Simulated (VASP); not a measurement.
A convergence study with VASP on C (diamond): a few settings are varied, all else stays as given below, so the limit is that of these other settings. The cell's lengths are 1 % over those of the tabulated start and one atom is moved, so it is off equilibrium.

```xyz
2
Lattice="0.0000 1.8013 1.8013 1.8013 0.0000 1.8013 1.8013 1.8013 0.0000" Properties=species:S:1:pos:R:3 pbc="T T T"
C      0.0000     0.0000     0.0000
C      0.9613     0.9007     0.9007
```

Computed with LDA (Ceperley-Alder, Perdew-Zunger), VASP's LDA PAW potentials (set 64) (plane waves; VASP 6.6.1). The last row used: ADDGRID = .TRUE., 600 eV cut-off, 14×14×14 Γ-centred mesh, Gaussian smearing of 0.050 eV, potentials C.

Gaps are read on the run's mesh, which can miss a band edge.

```tsv
setting	E (eV/atom)	pressure (GPa)	largest force (eV/Å)	gap on the mesh (eV)	plane waves
ADDGRID = unset, ENCUT = 300, PREC = Low	(withheld)	(withheld)	(withheld)	2.998	150
ADDGRID = unset, ENCUT = 300, PREC = Normal	-10.1472	-44.97	2.212	2.998	150
ADDGRID = .TRUE., ENCUT = 300, PREC = Normal	-10.1472	-44.97	2.212	2.998	150
ADDGRID = unset, ENCUT = 300, PREC = Accurate	-10.1464	-44.97	2.212	2.997	150
ADDGRID = .TRUE., ENCUT = 300, PREC = Accurate	-10.1464	-44.97	2.212	2.997	150
ADDGRID = unset, ENCUT = 400, PREC = Low	(withheld)	(withheld)	(withheld)	3.027	222
ADDGRID = unset, ENCUT = 400, PREC = Normal	-10.0746	-26.22	2.066	3.027	222
ADDGRID = .TRUE., ENCUT = 400, PREC = Normal	-10.0746	-26.22	2.066	3.027	222
ADDGRID = unset, ENCUT = 400, PREC = Accurate	-10.0727	-26.32	2.067	3.026	222
ADDGRID = .TRUE., ENCUT = 400, PREC = Accurate	-10.0727	-26.32	2.067	3.026	222
ADDGRID = unset, ENCUT = 500, PREC = Low	-10.0676	-22.34	2.072	3.056	307
ADDGRID = unset, ENCUT = 500, PREC = Normal	-10.0672	-22.36	2.070	3.056	307
ADDGRID = .TRUE., ENCUT = 500, PREC = Normal	-10.0672	-22.36	2.070	3.056	307
ADDGRID = unset, ENCUT = 500, PREC = Accurate	-10.0672	-22.38	2.070	3.056	307
ADDGRID = .TRUE., ENCUT = 500, PREC = Accurate	-10.0672	-22.38	2.070	3.056	307
ADDGRID = unset, ENCUT = 600, PREC = Low	-10.0704	-23.16	2.073	3.058	399
ADDGRID = unset, ENCUT = 600, PREC = Normal	-10.0701	-23.18	2.071	3.057	399
ADDGRID = .TRUE., ENCUT = 600, PREC = Normal	-10.0701	-23.18	2.071	3.057	399
ADDGRID = unset, ENCUT = 600, PREC = Accurate	-10.0700	-23.18	2.071	3.057	399
ADDGRID = .TRUE., ENCUT = 600, PREC = Accurate	-10.0700	-23.18	2.071	3.057	399
```

### Question
Some entries are withheld; supply them.

### Answer

- ADDGRID = unset, ENCUT = 300, PREC = Low, E (eV/atom): -10.1475
- ADDGRID = unset, ENCUT = 300, PREC = Low, pressure (GPa): -44.96
- ADDGRID = unset, ENCUT = 300, PREC = Low, largest force (eV/Å): 2.214
- ADDGRID = unset, ENCUT = 400, PREC = Low, E (eV/atom): -10.0749
- ADDGRID = unset, ENCUT = 400, PREC = Low, pressure (GPa): -26.21
- ADDGRID = unset, ENCUT = 400, PREC = Low, largest force (eV/Å): 2.068

Left out are rungs that failed or repeat a setting and relaxations that didn't move; long series are thinned to 24 rows.

The compound is C in the diamond structure. The cell was not relaxed at this level, it is distorted from the ideal structure.
